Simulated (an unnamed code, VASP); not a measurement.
# MgF2 (MgF, fluorite type, a = 4.905 A) in two plane-wave programs

Aim: how closely do two programs agree when they are given the same cell, functional and k mesh? The cell is generated by rule, not measured, and may not be a known phase. The cell is taken from a series of runs on this material, whose earlier steps may have relaxed, scaled, displaced or heated it; both programs get it as it stands.

Main program and level: unnamed code; plane waves, with VASP 6.6.1 beside it; single point at LDA.

The structure was built from a prototype and need not be the compound's stable phase.

### 1. Set-up

It takes space group Fm-3m (No. 225, cubic). Conventional cell: a = 4.905 Å, b = 4.905 Å, c = 4.905 Å, α = 90.00°, β = 90.00°, γ = 90.00°. Nearest to Mg lie 8 F at 2.12 Å. Nearest to F lie 4 Mg at 2.12 Å. Farther neighbours and most contacts between anions are not listed.

Coordinates:

```cif
data_structure
_symmetry_space_group_name_H-M 'P 1'
_symmetry_Int_Tables_number 1
_cell_length_a 3.4684
_cell_length_b 3.4684
_cell_length_c 4.9050
_cell_angle_alpha 90.000
_cell_angle_beta 90.000
_cell_angle_gamma 90.000
_cell_volume 59.00
loop_
_atom_site_label
_atom_site_type_symbol
_atom_site_fract_x
_atom_site_fract_y
_atom_site_fract_z
_atom_site_occupancy
Mg1 Mg 0.00000 0.00000 0.00000 1
Mg2 Mg 0.50000 0.50000 0.50000 1
F3 F 0.50000 0.00000 0.25000 1
F4 F 0.00000 0.50000 0.25000 1
F5 F 0.50000 0.00000 0.75000 1
F6 F 0.00000 0.50000 0.75000 1
```

### 2. VASP: single point, LDA

A single point gives forces, pressure and levels at one fixed geometry, so differences don't come from the geometry; what else differs is listed under the comparison.

Lines of VASP's logs that name or quote its potential files are left out.

File INCAR:

```
SYSTEM = MgF2
PREC = Accurate
ENCUT = 520
EDIFF = 1E-06
NELM = 100
ISMEAR = 0
SIGMA = 0.01
LREAL = .FALSE.
ALGO = Normal
GGA = CA
NBANDS = 22
LORBIT = 11
LWAVE = .FALSE.
LCHARG = .FALSE.
KPAR = 2
ISIF = 2
```

File POSCAR:

```
MgF2
1.0
    3.4683587617      0.0000000000      0.0000000000
    0.0000000000      3.4683587617      0.0000000000
    0.0000000000      0.0000000000      4.9050000000
Mg F
2 4
Direct
    0.0000000000      0.0000000000      0.0000000000
    0.5000000000      0.5000000000      0.5000000000
    0.5000000000      0.0000000000      0.2500000000
    0.0000000000      0.5000000000      0.2500000000
    0.5000000000      0.0000000000      0.7500000000
    0.0000000000      0.5000000000      0.7500000000
```

File KPOINTS:

```
Automatic mesh
0
Gamma
8 8 6
0 0 0
```

Potentials, in the order of the species: Mg and F (LDA family, release 64).

Started as:

```console
> mpirun -np 2 vasp_std
```

Numbers of over 12 decimals in the logs are rounded to 6 here.

The log of the run:

```text
[banner, memory and clock lines left out]
running    2 mpi-ranks, on    1 nodes
 distrk:  each k-point on    1 cores,    2 groups
 distr:  one band on    1 cores,    1 groups

 POSCAR found type information on POSCAR MgF
 POSCAR found :  2 types and       6 ions
 LDA part: xc-table for (Slater(with rela. corr.)+CA(PZ))
 , standard interpolation
 POSCAR, INCAR and KPOINTS ok, starting setup
 FFT: planning ... GRIDC
 FFT: planning ... GRID_SOFT
 FFT: planning ... GRID
 WAVECAR not read
 entering main loop
       N       E                     dE             d eps       ncg     rms          rms(c)
DAV:   1     0.177014379337E+03    0.17701E+03   -0.18255E+04  2792   0.138E+03
DAV:   2    -0.283136231290E+02   -0.20533E+03   -0.19637E+03  3300   0.311E+02
DAV:   3    -0.369485063256E+02   -0.86349E+01   -0.86092E+01  3198   0.629E+01
DAV:   4    -0.369953316813E+02   -0.46825E-01   -0.46822E-01  2946   0.540E+00
DAV:   5    -0.369955626264E+02   -0.23095E-03   -0.23094E-03  3288   0.374E-01    0.945E+00
DAV:   6    -0.344477785196E+02    0.25478E+01   -0.87855E+00  2850   0.218E+01    0.282E+00
DAV:   7    -0.343678781524E+02    0.79900E-01   -0.73876E-02  2844   0.206E+00    0.175E+00
DAV:   8    -0.343266563355E+02    0.41222E-01   -0.40191E-02  2952   0.214E+00    0.177E-01
DAV:   9    -0.343267724608E+02   -0.11613E-03   -0.30084E-03  3162   0.418E-01    0.976E-02
DAV:  10    -0.343266977195E+02    0.74741E-04   -0.60953E-04  2934   0.201E-01    0.623E-03
DAV:  11    -0.343266985216E+02   -0.80206E-06   -0.12974E-05  3114   0.283E-02    0.587E-03
DAV:  12    -0.343266979549E+02    0.56671E-06   -0.18946E-06  2522   0.103E-02
   1 F= -.34326698E+02 E0= -.34326698E+02  d E =-.313204E-78
```

Hardware: 2 MPI ranks of Intel Xeon 6975P-C (Granite Rapids), shared host.

From OUTCAR (step 2):

```text
ion  position               nearest neighbor table
   1  0.000  0.000  0.000-   3 2.12   4 2.12   5 2.12   6 2.12   4 2.12   6 2.12   3 2.12   5 2.12
                             2 3.47   2 3.47   2 3.47   2 3.47   2 3.47   2 3.47   2 3.47   2 3.47
   2  0.500  0.500  0.500-   3 2.12   4 2.12   5 2.12   6 2.12   3 2.12   5 2.12   4 2.12   6 2.12
                             1 3.47   1 3.47   1 3.47   1 3.47   1 3.47   1 3.47   1 3.47   1 3.47
   3  0.500  0.000  0.250-   1 2.12   2 2.12   2 2.12   1 2.12
   4  0.000  0.500  0.250-   1 2.12   2 2.12   1 2.12   2 2.12
   5  0.500  0.000  0.750-   1 2.12   2 2.12   2 2.12   1 2.12
   6  0.000  0.500  0.750-   1 2.12   2 2.12   1 2.12   2 2.12

  LATTYP: Found a simple tetragonal cell.
 ALAT       =     3.4683587617
 C/A-ratio  =     1.4142135624

 Subroutine GETGRP returns: Found 16 space group operations
 (whereof 16 operations were pure point group operations)

The static configuration has the point symmetry D_4h.

 Found     60 irreducible k-points:

   k-points           NKPTS =     60   k-points in BZ     NKDIM =     60   number of bands    NBANDS=     22

   dimension x,y,z NGX =    28 NGY =   28 NGZ =   36
   dimension x,y,z NGXF=    56 NGYF=   56 NGZF=   72

   ENCUT  =  520.0 eV  38.22 Ry    6.18 a.u.   6.45  6.45  9.12*2*pi/ulx,y,z

   NELECT =      32.0000    total number of electrons

 k-points in reciprocal lattice and weights: Automatic mesh
   0.00000000  0.00000000  0.00000000       0.003
   0.12500000  0.00000000  0.00000000       0.010
   0.25000000  0.00000000  0.00000000       0.010
   0.37500000  0.00000000  0.00000000       0.010
   0.50000000  0.00000000  0.00000000       0.005
   0.12500000  0.12500000  0.00000000       0.010
   0.25000000  0.12500000  0.00000000       0.021
   0.37500000  0.12500000  0.00000000       0.021
   0.50000000  0.12500000  0.00000000       0.010
[...]
0.50000000  0.37500000  0.50000000       0.010
   0.50000000  0.50000000  0.50000000       0.003

 average (electrostatic) potential at core
       1 -37.4907       2 -37.4907       3 -76.2227       4 -76.2227       5 -76.2227
       6 -76.2227

 E-fermi :   0.0632

 k-point     1 :       0.0000    0.0000    0.0000
  band No.  band energies     occupation
    ...
     12      -0.7707      2.00000
     13      -0.7707      2.00000
     14      -0.4419      2.00000
     15      -0.4419      2.00000
     16      -0.0674      2.00000
     17       6.1428      0.00000
     18      10.8977      0.00000
     19      12.2120      0.00000
     20      12.9347      0.00000
     21      14.5316      0.00000
    ...

 k-point     2 :       0.1250    0.0000    0.0000
  band No.  band energies     occupation
    ...
     12      -0.9052      2.00000
     13      -0.7464      2.00000
     14      -0.5983      2.00000
     15      -0.5496      2.00000
     16      -0.0958      2.00000
     17       6.5216      0.00000
     18      11.0904      0.00000
     19      12.5224      0.00000
     20      12.8935      0.00000
     21      14.1670      0.00000
    ...

 k-point     3 :       0.2500    0.0000    0.0000
  band No.  band energies     occupation
    ...
     12      -1.2742      2.00000
     13      -1.0010      2.00000
     14      -0.8492      2.00000
     15      -0.6764      2.00000
     16      -0.1780      2.00000
     17       7.4821      0.00000
     18      11.3738      0.00000
     19      12.7847      0.00000
     20      13.3519      0.00000
     21      13.4644      0.00000
    ...

  Total       -2.4278433     -2.4278433     -2.4268646      0.0000000      0.0000000     -0.0000000
  in kB      -65.9240989    -65.9240989    -65.8975227      0.0000000      0.0000000     -0.0000000
  external PRESSURE =     -65.9152402 kB  Pullay stress =       0.0000000 kB

  energy-cutoff  :      520.00
  volume of cell :       59.00
      direct lattice vectors                 reciprocal lattice vectors
     3.468358762  0.000000000  0.000000000     0.288320808  0.000000000  0.000000000
     0.000000000  3.468358762  0.000000000     0.000000000  0.288320808  0.000000000
     0.000000000  0.000000000  4.905000000     0.000000000  0.000000000  0.203873598

 POSITION                                       TOTAL-FORCE (eV/Angst)
 -----------------------------------------------------------------------------------
      0.00000      0.00000      0.00000         0.000000     -0.000000      0.000000
      1.73418      1.73418      2.45250        -0.000000     -0.000000      0.000000
      1.73418      0.00000      1.22625         0.000000      0.000000     -0.000000
      0.00000      1.73418      1.22625         0.000000     -0.000000     -0.000000
      1.73418      0.00000      3.67875        -0.000000      0.000000      0.000000
      0.00000      1.73418      3.67875         0.000000     -0.000000     -0.000000
 -----------------------------------------------------------------------------------
    total drift:                                0.000000     -0.000000      0.000000

  FREE ENERGIE OF THE ION-ELECTRON SYSTEM (eV)
  ---------------------------------------------------
  free  energy   TOTEN  =       -34.3266979549 eV

  energy  without entropy=      -34.3266979549  energy(sigma->0) =      -34.32669795

 total charge
# of ion       s       p       d       tot
------------------------------------------
    1        0.112   0.134   0.060   0.306
    2        0.112   0.134   0.060   0.306
    3        1.726   4.398   0.000   6.125
    4        1.726   4.398   0.000   6.125
    5        1.726   4.398   0.000   6.125
    6        1.726   4.398   0.000   6.125
--------------------------------------------------
tot          7.127  17.863   0.120  25.109

[... 3 further parts left out ...]
```

The run ends at a pressure of -6.59 GPa.

### 3. The unnamed code: single point, LDA

The unnamed code runs on its default PAW (the set named soft_2) files.

The same cell, functional (in two slightly different forms) and mesh now go to the unnamed code, which takes its cutoff from its data sets.

File input.yaml:

```yaml
crystal:
  lattice:
    - [3.4683587617, 0.0, 0.0]
    - [0.0, 3.4683587617, 0.0]
    - [0.0, 0.0, 4.905]
  atoms:
    - { symbol: Mg, position: [0.0, 0.0, 0.0] }
    - { symbol: F, position: [0.5, 0.0, 0.25] }
    - { symbol: F, position: [0.0, 0.5, 0.25] }
    - { symbol: Mg, position: [0.5, 0.5, 0.5] }
    - { symbol: F, position: [0.5, 0.0, 0.75] }
    - { symbol: F, position: [0.0, 0.5, 0.75] }
kpoints:
  mp_grid: { grid: [8, 8, 6] }
hamiltonian:
  xc: lda
scf:
  occupations: { method: fixed }
  convergence: { dr2_threshold: 1.0e-09 }
output:
  transmission:
    leads: [[0, 0]]
    kpoints: [[0, 0], [0.5, 0], [0.5, 0.5], [0.25, 0]]
    e_range: [-2.1, 9.9]
    de: 0.3
```

Started as:

```console
> dft run input.yaml --threads 2 --pin off --max-ram 4096MiB --backend cpu --events-out ev --progress --plain --runs-dir out
```

The log of the run:

```text
Engine: dft, x86_64-unknown-linux-gnu
Pseudopotentials: kind: paw
Pseudopotential: Mg, paw, valence charge 10, recommended cutoff 420 eV (normal), Mg.paw
Pseudopotential: F, paw, valence charge 7, recommended cutoff 420 eV (normal), F.paw
Functional definition: SPW92
  exchange = slater_x
  correlation = pw_c
Crystal: 6 atoms, lattice volume = 59.005 Å³
Basis set: ecut = 420 eV, 1149 PW (Γ)
Bands: 30, of which v1, the nominal top of the filled ones, is band 24 counted from 1 (23 counted from 0)
Symmetry: 32 space group operations
Space group: Fm-3m (ITA 225), of the structure as read, at distance tolerance 3.9e-5 Å
k-points: 60 of 384
Non-local potential: Mg, projectors of the file, l = 0: 3, l = 1: 2, l = 2: 1
Non-local potential: F, projectors of the file, l = 0: 2, l = 1: 2, l = 2: 1
PAW form: soft (Blöchl's): semilocal exchange-correlation on the pseudo side does not see the compensation charge
PAW frozen core: Mg, regenerated for the run's functional, and the local potential with it (the file was generated under x = pbe(κ = 0.804, μ = 0.219515), c = pbe(β = 0.066725))
PAW frozen core: F, regenerated for the run's functional, and the local potential with it (the file was generated under x = pbe(κ = 0.804, μ = 0.219515), c = pbe(β = 0.066725))
PAW one-centre angular grid: Mg, 110 points (default); XC on 64 Gauss nodes
PAW one-centre angular grid: F, 110 points (default); XC on 64 Gauss nodes
Initial density: superposition of atomic densities (neutral atoms: chi_scale 0, normalization atom), corrected by the library's trained network
Initial wavefunctions: pseudopotential atomic-orbital guess
Functional: x = slater, c = lda
SCF iter   1: F=—  HF=-6988.007259 eV  |F-HF|=—  |Δ(HF+E_count)|=         —  Δρ=2.22e-2  dr2=1.97e-1  ethr=1.77e-3  ⟨swp⟩=5.0  Hψ=6889  notcnv=0  defer=221
preconditioner: auto → Resta (q_TF=auto, 2.636 Å⁻¹)  ε∞=3.1  [insulator: Δε(μ)=5.986 eV  Ē_g=19.064 eV  n_scr=20 (ndim 8)  ℏωp=27.3 eV  f_vac=0.078  ε∞_Penn≈3.1]
SCF iter   2: F=—  HF=-6987.939610 eV  |F-HF|=—  |Δ(HF+E_count)|=   6.76e-2  Δρ=5.00e-3  dr2=4.79e-3  ethr=4.10e-4  ⟨swp⟩=2.1  Hψ=3120  notcnv=0  defer=239
SCF iter   3: F=—  HF=-6987.937543 eV  |F-HF|=—  |Δ(HF+E_count)|=   2.07e-3  Δρ=2.20e-3  dr2=1.47e-3  ethr=9.97e-6  ⟨swp⟩=2.0  Hψ=3132  notcnv=0  defer=240
SCF iter   4: F=—  HF=-6987.937115 eV  |F-HF|=—  |Δ(HF+E_count)|=   4.28e-4  Δρ=3.78e-4  dr2=4.96e-5  ethr=3.06e-6  ⟨swp⟩=2.0  Hψ=2925  notcnv=0  defer=161
SCF iter   5: F=—  HF=-6987.937112 eV  |F-HF|=—  |Δ(HF+E_count)|=   2.64e-6  Δρ=5.92e-5  dr2=1.42e-6  ethr=1.03e-7  ⟨swp⟩=1.2  Hψ=1843  notcnv=0  defer=112
SCF iter   6: F=—  HF=-6987.937109 eV  |F-HF|=—  |Δ(HF+E_count)|=   2.71e-6  Δρ=8.99e-6  dr2=3.40e-8  ethr=2.95e-9  ⟨swp⟩=2.6  Hψ=2743  notcnv=0  defer=111
SCF iter   7: F=—  HF=-6987.937109 eV  |F-HF|=—  |Δ(HF+E_count)|=   9.31e-9  Δρ=1.68e-6  dr2=1.96e-9  ethr=7.08e-11  ⟨swp⟩=2.0  Hψ=2933  notcnv=0  defer=111
SCF iter   8: F=-6987.937109 eV  HF=-6987.937109 eV  |F-HF|=9.09e-12  |Δ(HF+E_count)|=  4.57e-10  Δρ=2.64e-7  dr2=3.63e-11  ethr=2.08e-12  ⟨swp⟩=7.5  Hψ=5575  notcnv=0
SCF 1 converged in 8 iterations: F = -6987.937109 eV  dr2 = 3.63e-11
  greatest PAW one-centre occupation: 1.000 electrons in one spin orbital (limit 2), on the Mg atom at site 3 (counted from 0), in its partial waves of l = 0
transmission: 9 of 36 steps passed
transmission: 18 of 36 steps passed
transmission: 27 of 36 steps passed
transmission: 36 of 36 steps passed
SCF converged after 8 iterations
Free energy (F): -6987.937109 eV
Harris-Foulkes:  -6987.937109 eV  (|F-HF|=9.09e-12)
Internal energy: -6987.937109 eV  (E = F + TS)
E sigma→0 (E₀):  -6987.937109 eV
Fermi energy:    3.936377 eV
--- Per-component energies (eV) ---
  E_band       = -765.027524
  E_kinetic    = 982.698026
  E_local      = -4890.579466  (includes V_loc(G=0)·N_el)
  E_nonlocal   = 494.506553
  E_hartree    = 1729.936848
  E_xc         = -373.234803
  E_vxc        = -483.586772  (∫ρ·V_xc dr)
  E_paw        = -1294.277890  (= ΣΔE_a)
  E_vpaw       = -327.947831  (= ΣTr[D̂ρ^β])
  E_aug_tail   = 0.008144  (compensation charges beyond the density's cutoff)
  E_ewald      = -3637.748486
  E_core_change = 0.753966  (= ΣΔE_core)
  E_smearing   = -0.000000  (= −TS)
  E_closure    = -0.000000  (closes the sum)
  Σ components = -6987.937109   (vs F -6987.937109, Δ=0.00e0)
--- Band table (eV; the first three rows and the last of 60) ---
  k-point 0: bands = [... 20 lower, 3.2406, 3.5654, 3.5654, 3.9364, 10.1866, 14.9371, 16.2640, 16.9563, ... 2 higher]
  k-point 1: bands = [... 20 lower, 3.2608, 3.5427, 3.5427, 3.7235, 10.5198, 14.8274, 15.4166, 18.0990, ... 2 higher]
  k-point 2: bands = [... 20 lower, 3.3186, 3.3186, 3.4817, 3.4817, 11.3529, 13.6765, 15.6946, 17.3175, ... 2 higher]
  k-point 59: bands = [... 20 lower, 3.7055, 3.7055, 3.7926, 3.7926, 15.8022, 15.8022, 16.6756, 16.6756, ... 2 higher]
--- Transmission ---
  basis      : 101 plane waves across, 9 finite elements along
  points     : 4, as listed
  energies   : 41 from -2.100000 to 9.900000 eV about the Fermi level, 0.300000 eV apart; the leads are filled to 3.125130 eV, and channels, transmission and decay are at 3.000000 eV
  crystal 0  : F4Mg2, at the sites [0, 0], period 4.9050 Å: whole cells are its period
    offset         : up to 0.0000 Å between an atom of the period and one for which it stands
    channels       : 0.000000e0 a spin
    conductance    : none, the energies end too early or step too widely for 300 K: set another output.transmission.e_range or a lower de, or, where they end at an eighth of basis.ecutwfc, a higher one
    slowest decay  : 0.4466 /Å at (0.0000, 0.0000)
```

Elapsed: 12 s, on 2 threads of Intel Xeon Platinum 8375C at 2.90GHz (Ice Lake), shared host; peak memory 0.39 GiB.

Reading the cycles: dr2 is the Hartree energy of the density residual (eV), the measure of convergence; HF is the Harris–Foulkes estimate of the energy, which meets the free energy F at convergence.

### 4. Comparison

Known differences besides the potentials themselves: the two LDA forms differ slightly; fixed occupations in the unnamed code, narrow Gaussian smearing in VASP; the data sets hold 48 valence electrons in the unnamed code (default PAW (the set named soft_2) files) and 32 in VASP; the cutoff is 420 eV in the unnamed code and 520 eV in VASP; VASP's log shows a relativistic correction to its local exchange, the unnamed code's none. Total energies have different zeros and are not compared.

The two programs side by side:

| quantity | unnamed code | VASP | difference |
| --- | --- | --- | --- |
| gap on the k mesh (eV) | 6.250 | 6.210 | +0.040 |

A gap on the mesh is an upper bound, since the band edges may lie between its points.

### 5. Results

```yaml
difference_in_gap_on_the_k_mesh_single_point_lda: 0.040 eV
```

What this shows: The difference in gap on the k mesh is 0.040 eV (single point, LDA), within the 0.08 eV picked in this series as the mark of a large difference. Such differences can come from data sets, numerical settings and the points named under the comparisons, not from the functional's error against experiment.

[Lines on the potential files, build, host, timing and source positions are cut from VASP's logs without a mark.]

[Logs are printed without paths, hosts, clocks, repeated set-up lines and the standing remarks that a program may print on its own settings, such as how far it seeks lower states.]

[Hosts, paths, dates, database ids (printed as entryN), source tags and the programs' standing remarks are cut or masked in the printed files.]
